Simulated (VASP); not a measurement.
OSZICAR of a VASP run on YN (rock salt):

File OSZICAR:
```
       N       E                     dE             d eps       ncg     rms          rms(c)
DAV:   1     0.629275836857E+02    0.62928E+02   -0.99019E+03  2016   0.156E+03
DAV:   2    -0.201000217415E+02   -0.83028E+02   -0.77000E+02  2672   0.276E+02
DAV:   3    -0.232989803181E+02   -0.31990E+01   -0.31762E+01  2616   0.467E+01
DAV:   4    -0.233978022676E+02   -0.98822E-01   -0.98774E-01  2528   0.778E+00
DAV:   5    -0.234012682569E+02   -0.34660E-02   -0.34658E-02  2624   0.111E+00    0.423E+01
DAV:   6    -0.199491605106E+02    0.34521E+01   -0.17150E+01  2280   0.323E+01    0.418E+01
DAV:   7    -0.197715546883E+02    0.17761E+00   -0.12012E+00  2496   0.840E+00    0.287E+01
DAV:   8    -0.197512097607E+02    0.20345E-01   -0.22086E-01  2600   0.417E+00    0.693E+00
DAV:   9    -0.197453531546E+02    0.58566E-02   -0.24854E-02  2384   0.133E+00    0.811E-01
DAV:  10    -0.197453591699E+02   -0.60153E-05   -0.76460E-04  2556   0.289E-01    0.577E-01
DAV:  11    -0.197454117886E+02   -0.52619E-04   -0.23172E-04  2168   0.177E-01    0.876E-02
DAV:  12    -0.197454071873E+02    0.46013E-05   -0.14504E-05  3080   0.307E-02    0.368E-02
DAV:  13    -0.197454071593E+02    0.27938E-07   -0.78688E-07  1352   0.834E-03
   1 F= -.14957775E+02 E0= -.14957787E+02  d E =-.149578E+02
       N       E                     dE             d eps       ncg     rms          rms(c)
DAV:   1    -0.202860655346E+02   -0.54066E+00   -0.27901E+01  2724   0.492E+01    0.168E+01
DAV:   2    -0.192511176055E+02    0.10349E+01   -0.17704E+00  2504   0.124E+01    0.708E+00
DAV:   3    -0.190360671990E+02    0.21505E+00   -0.11610E+00  3040   0.814E+00    0.626E+00
DAV:   4    -0.190454870582E+02   -0.94199E-02   -0.59812E-02  2744   0.195E+00    0.413E+00
DAV:   5    -0.190791685040E+02   -0.33681E-01   -0.51976E-02  3224   0.125E+00    0.415E-01
DAV:   6    -0.190810384643E+02   -0.18700E-02   -0.20575E-03  2992   0.369E-01    0.290E-01
DAV:   7    -0.190818560722E+02   -0.81761E-03   -0.14061E-03  3452   0.238E-01    0.268E-02
DAV:   8    -0.190818533064E+02    0.27659E-05   -0.22603E-05  2960   0.328E-02    0.216E-02
DAV:   9    -0.190818544199E+02   -0.11135E-05   -0.22877E-06  2612   0.107E-02    0.287E-03
DAV:  10    -0.190818544724E+02   -0.52532E-07   -0.13870E-07  1164   0.370E-03
   2 F= -.14826083E+02 E0= -.14826095E+02  d E =0.131692E+00
       N       E                     dE             d eps       ncg     rms          rms(c)
DAV:   1    -0.201764518507E+02   -0.10946E+01   -0.13141E+01  2644   0.335E+01    0.111E+01
DAV:   2    -0.196897357032E+02    0.48672E+00   -0.13004E+00  2744   0.101E+01    0.530E+00
DAV:   3    -0.195817576717E+02    0.10798E+00   -0.78860E-01  3144   0.609E+00    0.496E+00
DAV:   4    -0.195880365905E+02   -0.62789E-02   -0.37277E-02  2604   0.154E+00    0.327E+00
DAV:   5    -0.196089224264E+02   -0.20886E-01   -0.24325E-02  3076   0.129E+00    0.427E-01
DAV:   6    -0.196098554635E+02   -0.93304E-03   -0.68336E-03  3104   0.585E-01    0.224E-01
DAV:   7    -0.196098595840E+02   -0.41205E-05   -0.51011E-04  2440   0.255E-01    0.183E-02
DAV:   8    -0.196098609302E+02   -0.13463E-05   -0.17028E-05  2496   0.382E-02    0.116E-02
DAV:   9    -0.196098610124E+02   -0.82116E-07   -0.10279E-06  1612   0.115E-02
   3 F= -.14986626E+02 E0= -.14986665E+02  d E =-.288516E-01
       N       E                     dE             d eps       ncg     rms          rms(c)
DAV:   1    -0.196059379425E+02    0.39230E-02   -0.14757E-03  2684   0.352E-01    0.113E-01
DAV:   2    -0.196058817429E+02    0.56200E-04   -0.11595E-04  2560   0.996E-02    0.508E-02
DAV:   3    -0.196058703074E+02    0.11435E-04   -0.82099E-05  3096   0.622E-02    0.478E-02
DAV:   4    -0.196058710405E+02   -0.73306E-06   -0.31665E-06  2376   0.145E-02
   4 F= -.14986642E+02 E0= -.14986680E+02  d E =-.288674E-01
```

### Question
Which electronic solver shows in the log?

### Answer
It is blocked Davidson (ALGO = Normal, or the opening steps of other solvers). The INCAR had ALGO = Normal.

### Question
Can the final energy be trusted as converged?

### Answer
The run converged. It stopped with EDIFF = 1E-6, NELM = 100, NSW = 40 and EDIFFG = -0.02 after 4 ionic steps (LDA (Ceperley-Alder, Perdew-Zunger), plane waves, VASP's LDA PAW potentials (set 64)). Energy and stress use the plane-wave basis of the starting cell.

The compound is YN in the rock salt structure. This run relaxes it under an external pressure of 30 GPa. Symmetry was kept, so distortions that lower it aren't found.
